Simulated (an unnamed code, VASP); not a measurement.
# Cross-check of MoSeS between VASP and the unnamed code, part 2 of 2

One calculation is typed for both programs; each brings its own data sets. How far apart do they land? Of the first pair: The structure shown is the start of the unnamed-code relaxation below; VASP solves that cell, so the two are compared at the walk's first step.

VASP 6.6.1 and the unnamed code.

So far. Step 3 (VASP: single point, PBEsol, start cell, pair 1): The run ends at a pressure of -0.86 GPa, with forces up to 0.094 eV/Å.

## Step 4: Side by side

Known differences besides the potentials themselves: fixed occupations in the unnamed code, narrow Gaussian smearing in VASP; the unnamed code cuts the interaction across the vacuum, VASP repeats the sheet with a dipole correction (LDIPOL); the data sets hold 36 valence electrons in the unnamed code (on its PAW soft_1 files) and 26 in VASP; the cutoff is 420 eV in the unnamed code and 400 eV in VASP; the unnamed code makes its cores anew for this functional, VASP keeps those of its PBE data sets. Total energies have different zeros and are not compared.

Forces (eV/Å; atoms numbered as in POSCAR):

| atom | unnamed code x, y, z | VASP x, y, z |
| --- | --- | --- |
| Mo1 | 0.000, -0.061, 0.003 | 0.000, -0.063, 0.041 |
| S2 | 0.000, 0.033, -0.097 | 0.000, 0.032, -0.089 |
| Se3 | 0.000, 0.029, 0.095 | 0.000, 0.031, 0.048 |

The forces differ by 20 meV/Å r.m.s., which is 45.4 % of the r.m.s. force of 0.044 eV/Å (both taken over all components). Where the cell holds vacuum, a pressure given here is an average over it and none of the material.

## Step 5: What the set-up changes

Further runs change the set-up of one program: the unnamed code's method, potentials or start, or VASP's data sets, cutoff or form of LDA. The table gives that difference for each run.

| run | r.m.s. force difference (meV/Å) |
| --- | --- |
| as above | 20 |
| VASP with the data sets Mo, S and Se_sv_GW and a cutoff of 620 eV | 25 |

## Step 6: unnamed code: relaxation, PBEsol

This run makes the geometry at which the two programs are then compared.

The structure compared here is the end of the unnamed-code relaxation.

This is the run of step 2 again, met here at its other cell.

## Step 7: VASP: single point, PBEsol, relaxed atoms in a fixed cell, pair 2

The same cell, functional and mesh now go to VASP, with its own data sets.

The input, INCAR:

```
SYSTEM = MoSeS
PREC = Accurate
ENCUT = 400
EDIFF = 1E-06
NELM = 120
ISMEAR = 0
SIGMA = 0.01
LREAL = .FALSE.
ALGO = Normal
GGA = PS
NBANDS = 19
LASPH = .TRUE.
LORBIT = 11
LWAVE = .FALSE.
LCHARG = .FALSE.
ISIF = 2
LDIPOL = .TRUE.
IDIPOL = 3
DIPOL = 0.5 0.5 0.328
LVHAR = .TRUE.
GGA_COMPAT = .FALSE.
EFERMI = MIDGAP
NELMDL = -8
```

The input, POSCAR:

```
MoSeS
1.0
    3.3632635976      0.0000000000      0.0000000000
   -1.6816317988      2.7739730620      0.0000000000
    0.0000000000      0.0000000000     30.4000000000
Mo S Se
1 1 1
Direct
    0.3311704045      0.6623408090      0.3297317125
    0.6678310020      0.3356620039      0.3789726102
    0.6676652602      0.3353305205      0.2748483088
```

The input, KPOINTS:

```
Automatic mesh
0
Gamma
12 12 1
0 0 0
```

The projector-augmented-wave data sets are Mo_sv, S and Se (PBE family, release 64).

The run is started by

```console
mpirun -np 1 vasp_std
```

Numbers of over 12 decimals in the logs are rounded to 6 here.

What it wrote:

```text
[banner, memory and clock lines left out]
running    1 mpi-ranks, on    1 nodes
[...]
[... a notice as in an earlier step ...]

 LDA part: xc-table for (Slater+PW92), standard interpolation
 POSCAR, INCAR and KPOINTS ok, starting setup
[...]
entering main loop
       N       E                     dE             d eps       ncg     rms          rms(c)
DAV:   1     0.130618245599E+03    0.13062E+03   -0.11510E+04  2322   0.825E+02
DAV:   2    -0.112968504285E+02   -0.14192E+03   -0.13846E+03  2258   0.192E+02
DAV:   3    -0.236233044683E+02   -0.12326E+02   -0.12276E+02  2292   0.524E+01
DAV:   4    -0.237639821673E+02   -0.14068E+00   -0.14017E+00  2111   0.629E+00
[...]
DAV:  25    -0.224036984816E+02   -0.38790E-05   -0.10369E-07  1341   0.921E-04    0.278E-04
DAV:  26    -0.224037001351E+02   -0.16535E-05   -0.34997E-08  1232   0.503E-04    0.170E-04
DAV:  27    -0.224037006153E+02   -0.48019E-06   -0.27412E-09  1114   0.222E-04
   1 F= -.22403701E+02 E0= -.22403701E+02  d E =0.000000E+00
```

Parts of OUTCAR (step 7):

```text
  Total       -3.1314097     -0.9170578     -0.0238496      0.0000000     -0.0050928      0.0000000
  in kB      -17.6894260     -5.1804868     -0.1347269      0.0000000     -0.0287693      0.0000000
  external PRESSURE =      -7.6682132 kB  Pullay stress =       0.0000000 kB

 POSITION                                       TOTAL-FORCE (eV/Angst)
 -----------------------------------------------------------------------------------
      0.00000      1.83732     10.02384         0.000000     -0.001808      0.038721
      1.68163      0.93112     11.52077         0.000000     -0.000658      0.008110
      1.68163      0.93020      8.35539         0.000000      0.002466     -0.046831
 -----------------------------------------------------------------------------------
    total drift:                                0.000000     -0.000212      0.000560

  FREE ENERGIE OF THE ION-ELECTRON SYSTEM (eV)
  ---------------------------------------------------
  free  energy   TOTEN  =       -22.4037006153 eV

  energy  without entropy=      -22.4037006153  energy(sigma->0) =      -22.40370062

[... 2 parts as in an earlier step ...]

[... 1 further part left out ...]
[key lines of the parts left out:]
E-fermi :  -2.5392
```

The run ends at a pressure of -0.77 GPa, with forces up to 0.047 eV/Å.

## Step 8: Differences

What differs besides the data sets and the points named for the pairs above, as far as they apply: the data sets hold 36 valence electrons in the unnamed code (on its PAW soft_1 files) and 26 in VASP. Total energies have different zeros and are not compared.

The two programs side by side:

| quantity | unnamed code | VASP | difference |
| --- | --- | --- | --- |
| gap on the k mesh (eV) | 1.220 | 1.226 | -0.007 |

Forces (eV/Å; atoms numbered as in POSCAR):

| atom | unnamed code x, y, z | VASP x, y, z |
| --- | --- | --- |
| Mo1 | 0.000, 0.000, 0.000 | 0.000, -0.002, 0.039 |
| S2 | 0.000, 0.000, 0.000 | 0.000, -0.001, 0.008 |
| Se3 | 0.000, 0.000, 0.000 | 0.000, 0.002, -0.047 |

The forces differ by 20 meV/Å r.m.s., where the r.m.s. force is 0.000 eV/Å in the unnamed code and 0.020 eV/Å in VASP: the atoms lie near their places of rest in the unnamed code, so a percentage would say little (all taken over all components). A gap on the mesh is an upper bound, since the band edges may lie between its points. Where the cell holds vacuum, a pressure given here is an average over it and none of the material.

## Step 9: What came out

```
r.m.s. force difference (single point, PBEsol, start cell, pair 1)                    : 20 meV/Å
r.m.s. force difference (single point, PBEsol, relaxed atoms in a fixed cell, pair 2) : 20 meV/Å
```

In words: The r.m.s. force difference is 20 meV/Å (single point, PBEsol, relaxed atoms in a fixed cell, pair 2), beyond the 12 meV/Å picked in this series as the mark of a large difference. The data sets hold unlike numbers of valence electrons (36 in the unnamed code and 26 in VASP), so part of the differences may come from the potentials. For single point, PBEsol, start cell, pair 1, no further run moves any of the tabulated differences by more than a quarter of its size. What causes the difference of the single point, PBEsol, relaxed atoms in a fixed cell, pair 2 pair stays open here. How closely two codes agree says nothing of how well the functional describes the real material.

[Lines on the potential files, build, host, timing and source positions are cut from VASP's logs without a mark.]

[Logs are printed without paths, hosts, clocks, repeated set-up lines and the standing remarks that a program may print on its own settings, such as how far it seeks lower states.]

[Hosts, paths, dates, database ids (printed as entryN), source tags and the programs' standing remarks are cut or masked in the printed files.]

[VASP runs that did not converge can be left out without a line of their own.]
